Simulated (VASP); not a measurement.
Here is the system:

```
NbC
1.0
    0.00000     2.27970     2.27970
    2.27970     0.00000     2.27970
    2.27970     2.27970     0.00000
Nb C
1 1
Cartesian
  0.00000   0.00000   0.00000
  2.27970   2.27970   2.27970
```

These are PBE GGA, VASP's PBE PAW potentials (set 64) (plane waves; VASP) values and carry that method's errors. Settings: 750 eV cut-off, 12×12×12 Γ-centred mesh, first-order Methfessel-Paxton smearing of 0.10 eV, potentials Nb_sv C.

Task: Give the stress tensor in GPa (positive for a compressed cell).

Result: 
```
-13.82    0.00    0.00
  0.00  -13.82    0.00
  0.00    0.00  -13.82
```
The pressure is its mean diagonal, -13.82 GPa.

The compound is NbC in the rock salt structure. The cell was not relaxed at this level. The run is one of a series of settings (ENCUT = 750 against the base run), some of them coarse on purpose. The electron count is odd and the run is not spin-polarised, which forces a metal.
